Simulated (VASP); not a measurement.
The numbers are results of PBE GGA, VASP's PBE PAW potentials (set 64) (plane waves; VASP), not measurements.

VASP ran on this input.

### INCAR
```
# general
SYSTEM   =  HfB2
PREC     =  Accurate
ENCUT    =  620
LREAL    =  F
LASPH    =  T

# electronic loop
EDIFF    =  1E-6
NELM     =  100
ALGO     =  Normal
LMAXMIX  =  6

# smearing
ISMEAR   =  1
SIGMA    =  0.1

# functional
GGA      =  PE

# ions
IBRION   =  2
NSW      =  40
ISIF     =  3
EDIFFG   =  -0.02
PSTRESS  =  300

# output
LWAVE    =  F
LCHARG   =  F
```

File KPOINTS:
```
Automatic mesh
0
Gamma
12 12 9
0 0 0
```

File POSCAR:
```
HfB2
1
    1.5240819481    -2.6397876900    -0.0000000000
    1.5240819481     2.6397876900     0.0000000000
    0.0000000000    -0.0000000000     3.3603922449
Hf B
1 2
Direct
  0.0000000000   0.0000000000   0.0000000000
  0.3333330000   0.6666670000   0.5000000000
  0.6666670000   0.3333330000   0.5000000000
```

POTCAR, in this order: Hf_pv B (PBE.64 set). Program: vasp_std.

Unless said otherwise, spin-orbit coupling is left out, though it shifts the bands of the heavy elements here.

**Question.** Predict the energy per atom (σ→0, without the pressure–volume term), band gap (on the k-mesh).

**Answer.** 
| Property | Value |
|---|---|
| energy per atom (σ→0) | -8.721 eV/atom |
| band gap (on the k-mesh) | none (metal, semimetal or under 0.01 eV) |

**OSZICAR**
```
...
DAV:   7    -0.262637746769E+02    0.42668E-01   -0.19671E+00  2828   0.101E+01    0.117E+01
DAV:   8    -0.261699646381E+02    0.93810E-01   -0.62593E-01  2648   0.581E+00    0.215E+00
DAV:   9    -0.261642862025E+02    0.56784E-02   -0.39810E-02  2648   0.165E+00    0.255E-01
DAV:  10    -0.261642440506E+02    0.42152E-04   -0.97425E-04  2840   0.288E-01    0.400E-01
DAV:  11    -0.261642457417E+02   -0.16911E-05   -0.80143E-05  2736   0.756E-02    0.185E-01
DAV:  12    -0.261642421156E+02    0.36261E-05   -0.55891E-06  2764   0.227E-02    0.234E-02
DAV:  13    -0.261642423216E+02   -0.20597E-06   -0.28893E-07  1568   0.546E-03
   1 F= -.21101242E+02 E0= -.21101293E+02  d E =-.211012E+02
```

The compound is HfB2 in the AlB2 type structure. It was relaxed first under an external pressure of 30 GPa. F and E0 in the last line of OSZICAR include the pressure–volume term; the energy per atom in the table doesn't.
